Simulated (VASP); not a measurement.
Set up this calculation in VASP 6.6.1, as the native input.

| Item | Value |
| --- | --- |
| Task | relaxation of the atoms |
| Functional | PBE |
| Dispersion | D3(BJ) |
| Potentials or basis | VASP PAW PBE potentials, release 64 (Ge_d, I) |
| Cutoff | 520 eV |
| k mesh | 7 × 7 × 1 |
| Occupations | gaussian, width 0.03 eV |
| Spin | no spin polarisation |
| Dipole correction | yes |
| Further INCAR settings | ALGO = Normal; EDIFF = 1e-07; IBRION = 2; EDIFFG = -0.01; NSW = 90 |

The structure of Ge5I lies in POSCAR:

```
Ge5I
1.0
    4.0330683600      0.0000000000      0.0000000000
   -2.0165342300      3.4927396400      0.0000000000
    0.0000000000      0.0000000000     33.0951571600
Ge I
10 2
Direct
    0.0000000000      0.0000000000      0.2885618600
    0.6666670000      0.3333330000      0.3134358600
    0.6666670000      0.3333330000      0.3880639400
    0.3333330000      0.6666670000      0.4129379500
    0.3333330000      0.6666670000      0.4875630000
    1.0000000000      0.0000000000      0.5124370000
    0.0000000000      0.0000000000      0.5870650900
    0.6666670000      0.3333330000      0.6119390900
    0.6666670000      0.3333330000      0.6865641400
    0.3333330000      0.6666670000      0.7114381400
    0.3333330000      0.6666670000      0.7884886900
    0.0000000000      0.0000000000      0.2115113100
```

The cell was built by a generator and needn't be a form met in nature.

The input as run:

INCAR

```
SYSTEM = Ge5I
PREC = Accurate ; ENCUT = 520
EDIFF = 1E-7 ; ISMEAR = 0
SIGMA = 0.03 ; LREAL = .False.
LASPH = .True. ; NELM = 120
ALGO = Normal ; ISIF = 2
LWAVE = .False. ; LCHARG = .False.
LDIPOL = .True. ; IDIPOL = 3
DIPOL = 0.5 0.5 0.500 ; GGA = PE
IVDW = 12 ; IBRION = 2
NSW = 90 ; EDIFFG = -0.01
KPAR = 4
```

KPOINTS

```
regular mesh
0
Gamma
  7 7 1
  0 0 0
```

Potentials or basis: VASP PAW PBE potentials, release 64 (Ge_d, I).

Launch:

```sh
$ cat potpaw_PBE.64/Ge_d/POTCAR potpaw_PBE.64/I/POTCAR > POTCAR
$ mpirun -np 4 vasp_std > vasp.out
```

It gave:

The energy gained by relaxing is 0.4 meV/atom. The ionic steps are 9 and the largest force after relaxing is 0.008 eV/Å. The band gap on the k mesh is none (metal or under the smearing width) and the dispersion energy per atom is -0.273 eV.

Wall time 11 min on 4 MPI ranks on Intel(R) Xeon(R) Platinum 8559C (Emerald Rapids) (shared host), peak memory 0.74 GiB a rank.
